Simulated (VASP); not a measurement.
# Ti3Nb (Pm-3m) in VASP: a series of runs

Runs on Ti3Nb. Level: PBEsol. Tasks: single point, relaxation of volume and atoms at fixed shape.

Everything below comes from runs of VASP 6.6.1. Logs are shortened: lines on timing, memory, paths and dates and some standing lists are left out, and cuts for length are marked.

### Step 1. The cell of the first run

Symmetry: Pm-3m, No. 221, cubic system. Conventional cell: a = 4.079 Å, b = 4.079 Å, c = 4.079 Å, α = 90.00°, β = 90.00°, γ = 90.00°. Within 3.8 Å of Ti (site symmetry 4/mmm) lie 8 Ti at 2.88 Å and 4 Nb at 2.88 Å. Within 3.8 Å of Nb (site symmetry m-3m) lie 12 Ti at 2.88 Å.

### Step 2. Single point, PBEsol

INCAR

```
SYSTEM = Ti3Nb
ALGO     = Normal         ! electronic algorithm
EDIFF    = 1E-7           ! SCF threshold, eV
ENCUT    = 520            ! plane-wave cutoff, eV
GGA      = PS             ! functional
ISIF     = 2              ! what is computed and relaxed
ISMEAR   = -1             ! smearing method
LASPH    = .True.         ! aspherical terms in the spheres
LCHARG   = .True.         ! write CHGCAR
LELF     = .True.         ! ELF
LREAL    = .False.        ! projectors in reciprocal space
LVHAR    = .True.       
LWAVE    = .False.        ! write WAVECAR
NBANDS   = 32             ! bands
NELM     = 60             ! most SCF steps
PREC     = Accurate       ! precision mode
SIGMA    = 0.1            ! smearing width, eV
```

KPOINTS

```
k-points
0
Gamma
  5 5 5
  0 0 0
```

POSCAR

```
Ti3Nb
1.0
    4.0794989679      0.0000000000      0.0000000000
    0.0000000000      4.0794989679      0.0000000000
    0.0000000000      0.0000000000      4.0794989679
Ti Nb
3 1
Direct
    0.0000000000      0.0000000000      0.0000000000
    0.0000000000      0.5000000000      0.5000000000
    0.5000000000      0.0000000000      0.5000000000
    0.5000000000      0.5000000000      0.0000000000
```

Potentials or basis: VASP PAW PBE potentials, release 64 (Ti_sv, Nb_sv).

The run is started by

```sh
$ cat potpaw_PBE.64/Ti_sv/POTCAR potpaw_PBE.64/Nb_sv/POTCAR > POTCAR
$ mpirun -np 1 vasp_std > vasp.out
```

OUTCAR:

```text
SYSTEM = Ti3Nb
   EDIFF = 1E-7
   ENCUT = 520
   GGA = PS
   ISIF = 2
   ISMEAR = -1
   LASPH = .True.
   LREAL = .False.
   NELM = 60
   PREC = Accurate

 ion  position               nearest neighbor table
   1  0.000  0.000  0.000-   2 2.88   3 2.88   4 2.88   2 2.88   3 2.88   2 2.88   4 2.88   2 2.88
                             3 2.88   4 2.88   3 2.88   4 2.88
   2  0.000  0.500  0.500-   1 2.88   3 2.88   4 2.88   1 2.88   4 2.88   1 2.88   3 2.88   1 2.88
                             3 2.88   4 2.88   4 2.88   3 2.88
   3  0.500  0.000  0.500-   1 2.88   2 2.88   4 2.88   1 2.88   4 2.88   2 2.88   4 2.88   4 2.88
                             1 2.88   2 2.88   1 2.88   2 2.88
   4  0.500  0.500  0.000-   1 2.88   2 2.88   3 2.88   2 2.88   3 2.88   1 2.88   3 2.88   3 2.88
                             1 2.88   2 2.88   2 2.88   1 2.88

  LATTYP: Found a simple cubic cell.
 ALAT       =     4.0794989679

  Lattice vectors:

 A1 = (   4.0794989679,   0.0000000000,   0.0000000000)
 A2 = (   0.0000000000,   4.0794989679,   0.0000000000)
 A3 = (   0.0000000000,   0.0000000000,   4.0794989679)

Analysis of symmetry for initial positions (statically):
=====================================================================
 Subroutine PRICEL returns:
 Original cell was already a primitive cell.

 Routine SETGRP: Setting up the symmetry group for a
 simple cubic supercell.

 Subroutine GETGRP returns: Found 48 space group operations
 (whereof 16 operations were pure point group operations)
 out of a pool of 48 trial point group operations.

The static configuration has the point symmetry D_4h.
 The point group associated with its full space group is O_h .

Analysis of symmetry for dynamics (positions and initial velocities):
=====================================================================
 Subroutine PRICEL returns:
 Original cell was already a primitive cell.

 Routine SETGRP: Setting up the symmetry group for a
 simple cubic supercell.

 Subroutine GETGRP returns: Found 48 space group operations
 (whereof 16 operations were pure point group operations)
 out of a pool of 48 trial point group operations.

The dynamic configuration has the point symmetry D_4h.
 The point group associated with its full space group is O_h .
[... 81 lines left out ...]
   ICHARG =      2    charge: 1-file 2-atom 10-const
   ISPIN  =      1    spin polarized calculation?
   LNONCOLLINEAR =      F non collinear calculations
   LSORBIT =      F    spin-orbit coupling
   LASPH  =      T    aspherical Exc in radial PAW
   ENCUT  =  520.0 eV  38.22 Ry    6.18 a.u.   7.59  7.59  7.59*2*pi/ulx,y,z
   NELM   =     60;   NELMIN=  2; NELMDL= -5     # of ELM steps
   EDIFF  = 0.1E-06   stopping-criterion for ELM
   LREAL  =      F    real-space projection
   EDIFFG = 0.1E-05   stopping-criterion for IOM
   NSW    =      0    number of steps for IOM
   IBRION =     -1    ionic relax: 0-MD 1-quasi-New 2-CG
   NFREE  =      0    steps in history (QN), initial steepest desc. (CG)
   ISIF   =      2    stress and relaxation
   ISYM   =      2    0-nonsym 1-usesym 2-fastsym
   POTIM  = 0.5000    time-step for ionic-motion
   TEBEG  =    0.0;   TEEND  =   0.0 temperature during run
   PSTRESS=    0.0 pullay stress
   NELECT =      49.0000    total number of electrons
   NUPDOWN=      -1.0000    fix difference up-down
   EMIN   =  10.00;   EMAX   =-10.00  energy-range for DOS
   EFERMI =   0.00;   METHOD = LEGACY
   ISMEAR =    -1;   SIGMA  =   0.10  broadening in eV -4-tet -1-fermi 0-gaus
   EFERMI_NEDOS =   21; number of points for ismear=-14 and -15
   IALGO  =     38    algorithm
   IMIX   =      4    mixing-type and parameters
     AMIX     =   0.40;   BMIX     =  1.00
     AMIX_MAG =   1.60;   BMIX_MAG =  1.00
  volume/ion in A,a.u.               =      16.97       114.54
  Fermi-wavevector in a.u.,A,eV,Ry     =   1.468475  2.775016 29.339878  2.156420
  Thomas-Fermi vector in A             =   2.583969
   LORBIT       =      0    0 simple, 1 ext, 2 COOP (PROOUT), +10 PAW based schemes
   GGA     = PS    functional components
   LHFCALC =     F    Hartree Fock is set to
   AEXX    =    0.0000 exact exchange contribution
   IVDW    =     0    specifies the selected vdW correction
   LEPSILON=     F    determine dielectric tensor
   LRPA    =     F    only Hartree local field effects (RPA)
 non-spin polarized calculation
  energy-cutoff  :      520.00
  volume of cell :       67.89
 maximum number of plane-waves:      1845
 NGX is ok and might be reduce to    30
   NGX = 15   NGY = 15   NGZ = 15

 number of electron      49.0000021 magnetization

 Free energy of the ion-electron system (eV)
  ---------------------------------------------------
  ext. energy  EPLUGINS =         0.00000000
  ---------------------------------------------------
  free energy    TOTEN  =       -35.71115395 eV

  energy without entropy =      -35.50000256  energy(sigma->0) =      -35.60557825

 E-fermi :   9.3196     XC(G=0): -12.0581

 val. band max:        9.3127433800   @ k =   0.4000   0.4000   0.4000
 cond. band min:       9.3624327772   @ k =   0.4000   0.4000   0.2000
 fundamental gap:      0.0496893972
 Fermi energy:         9.3196360509

 k-point     1 :       0.0000    0.0000    0.0000
  band No.  band energies     occupation
      1     -47.1321      2.00000
      2     -46.9900      2.00000
      3     -46.9900      2.00000
      4     -44.9106      2.00000
      5     -23.6949      2.00000
      6     -23.6949      2.00000
[... 339 lines left out ...]
     31      10.1736      0.00039
     32      10.1993      0.00030

------------------------ aborting loop because EDIFF is reached ----------------------------------------

  FORCE on cell =-STRESS in cart. coord.  units (eV):
  Direction    XX          YY          ZZ          XY          YZ          ZX
  --------------------------------------------------------------------------------------
  -------------------------------------------------------------------------------------
  Total       -0.1028516     -0.1028516     -0.1028516      0.0000000      0.0000000     -0.0000000
  in kB       -2.4271749     -2.4271749     -2.4271749      0.0000000      0.0000000     -0.0000000
  external PRESSURE =      -2.4271749 kB  Pullay stress =       0.0000000 kB

 VOLUME and BASIS-vectors are now :
 -----------------------------------------------------------------------------
  energy-cutoff  :      520.00
  volume of cell :       67.89
      direct lattice vectors                 reciprocal lattice vectors
     4.079498968  0.000000000  0.000000000     0.245128141  0.000000000  0.000000000
     0.000000000  4.079498968  0.000000000     0.000000000  0.245128141  0.000000000
     0.000000000  0.000000000  4.079498968     0.000000000  0.000000000  0.245128141

 POSITION                                       TOTAL-FORCE (eV/Angst)
 -----------------------------------------------------------------------------------
      0.00000      0.00000      0.00000         0.000000      0.000000      0.000000
      0.00000      2.03975      2.03975         0.000000      0.000000      0.000000
      2.03975      0.00000      2.03975         0.000000      0.000000      0.000000
      2.03975      2.03975      0.00000         0.000000      0.000000      0.000000
 -----------------------------------------------------------------------------------
    total drift:                                0.000000      0.000000     -0.000000

  FREE ENERGIE OF THE ION-ELECTRON SYSTEM (eV)
  ---------------------------------------------------
  free  energy   TOTEN  =       -35.7111539487 eV

  energy  without entropy=      -35.5000025555  energy(sigma->0) =      -35.60557825
```

OSZICAR:

```text
N       E                     dE             d eps       ncg     rms          rms(c)
DAV:   1     0.672712569720E+03    0.67271E+03   -0.24246E+04   640   0.183E+03
DAV:   2     0.419958146300E+02   -0.63072E+03   -0.61560E+03   672   0.595E+02
DAV:   3    -0.328501705885E+02   -0.74846E+02   -0.71298E+02  1096   0.178E+02
DAV:   4    -0.396229101034E+02   -0.67727E+01   -0.66558E+01   960   0.513E+01
DAV:   5    -0.399929935164E+02   -0.37008E+00   -0.36896E+00  1024   0.113E+01    0.178E+01
DAV:   6    -0.368203788468E+02    0.31726E+01   -0.27868E+01   888   0.459E+01    0.733E+00
DAV:   7    -0.358404080520E+02    0.97997E+00   -0.96005E+00  1016   0.166E+01    0.422E+00
DAV:   8    -0.356769027404E+02    0.16351E+00   -0.15172E+00   880   0.838E+00    0.215E+00
DAV:   9    -0.357078167963E+02   -0.30914E-01   -0.22304E-01   928   0.388E+00    0.381E-01
DAV:  10    -0.357111414563E+02   -0.33247E-02   -0.23610E-02  1056   0.101E+00    0.159E-01
DAV:  11    -0.357112265569E+02   -0.85101E-04   -0.25312E-03   976   0.304E-01    0.339E-02
DAV:  12    -0.357111615178E+02    0.65039E-04   -0.23297E-04   896   0.133E-01    0.262E-02
DAV:  13    -0.357111538940E+02    0.76238E-05   -0.48340E-05   912   0.466E-02    0.581E-03
DAV:  14    -0.357111538516E+02    0.42346E-07   -0.50291E-06   888   0.177E-02    0.262E-03
DAV:  15    -0.357111539487E+02   -0.97100E-07   -0.77179E-07   864   0.641E-03
   1 F= -.35711154E+02 E0= -.35605578E+02  d E =-.211151E+00
```

Wall time 27 s (1 thread of Intel Xeon 6975P-C (Granite Rapids), shared host); peak memory 0.17 GiB.

Results:

| Property | Result |
| --- | --- |
| Free energy | -35.7112 eV |
| Pressure | -0.2 GPa |
| Band gap on the k mesh | zero (an odd number of electrons rules out a gap without spin polarisation) |

Caveat: the PAW data sets were made with another functional, which shifts forces and pressure a little.

(Continued in part 2 of 2.)
